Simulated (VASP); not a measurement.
Here is a VASP 6.6.1 calculation.

File INCAR:

```
SYSTEM = Cs2AgBiBr5Cl
  PREC = Accurate
  ENCUT = 520
  EDIFF = 1E-6
  ISMEAR = -1
  SIGMA = 0.05
  LREAL = .False.
  LASPH = .True.
  NELM = 100
  ALGO = Fast
  ISIF = 2
  LWAVE = .False.
  LCHARG = .False.
  GGA = PE
  NBANDS = 54
```

File KPOINTS:

```
regular mesh
0
Gamma
  3 3 3
  0 0 0
```

POSCAR

```
Cs2AgBiBr5Cl
1.0
    0.0236180000      5.4692400000      5.3668730000
    5.6660730000     -0.0379070000      5.4283980000
    5.7054530000      5.5701450000     -0.0772880000
Bi Ag Cs Br Cl
1 1 2 5 1
Direct
    0.9848810535      1.0212080855      0.0115989946
    0.4647125598      0.4824324498      0.4496769916
    0.2623857603      0.2509245277      0.2681820851
    0.7899315073      0.6942296510      0.7449400628
    0.1505987479      0.7355793963      0.3296899653
    0.2327739940      0.8253601742      0.7321832895
    0.7538990728      0.2903479300      0.7104427720
    0.2840923638      0.2338237344      0.7517716750
    0.7290654733      0.7018102812      0.2424998763
    0.8102002355      0.2107091963      0.2856607535
```

Potentials or basis: VASP PAW PBE potentials, release 64 (Bi_d, Ag, Cs_sv, Br, Cl).

The run is started by

```bash
$ cat potpaw_PBE.64/Bi_d/POTCAR potpaw_PBE.64/Ag/POTCAR potpaw_PBE.64/Cs_sv/POTCAR potpaw_PBE.64/Br/POTCAR potpaw_PBE.64/Cl/POTCAR > POTCAR
$ mpirun -np 1 vasp_std > vasp.out
```

(1) What does it give for the band gap on the k mesh?

(2) Estimate the pressure.

Results:

(1) 1.82 eV, indirect (least direct gap 2.19 eV).

(2) 3.6 GPa.

Caveat: spin-orbit coupling is left out, which as a rule narrows the gap of such compounds by several tenths of an eV.

Cost: the PBE single point behind this (10 atoms in its input) took 3.6 min of wall time on one MPI rank of Intel Xeon 6975P-C (Granite Rapids). The host was shared with other jobs, which can slow a run.
